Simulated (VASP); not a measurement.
OSZICAR of a VASP run on ZnO:

**OSZICAR**
```
       N       E                     dE             d eps       ncg     rms          rms(c)
DAV:   1    -0.103881889844E+03   -0.10388E+03   -0.21769E-05  2653   0.788E-02    0.727E-03
DAV:   2    -0.103881889812E+03    0.32665E-07   -0.12113E-05  2740   0.607E-02    0.335E-03
DAV:   3    -0.103881889853E+03   -0.41764E-07   -0.17971E-06  1513   0.836E-03    0.260E-03
DAV:   4    -0.103881889755E+03    0.98720E-07   -0.27343E-07  1465   0.756E-03
   1 F= -.10388189E+03 E0= -.10388189E+03  d E =-.164682E-16
```

**Question.** Which electronic solver shows in the log?

**Answer.** It is blocked Davidson (ALGO = Normal, or the opening steps of other solvers). The INCAR had ALGO = Normal.

**Question.** Can the final energy be trusted as converged?

**Answer.** The run converged. It stopped with EDIFF = 1E-6, NELM = 100 (PBE GGA, plane waves, VASP's PBE PAW potentials (set 64)). This is a static run: the electronic loop converged, and the atoms were held fixed.

The cell is a thin slab with vacuum, built from ZnO (wurtzite): (110) face.
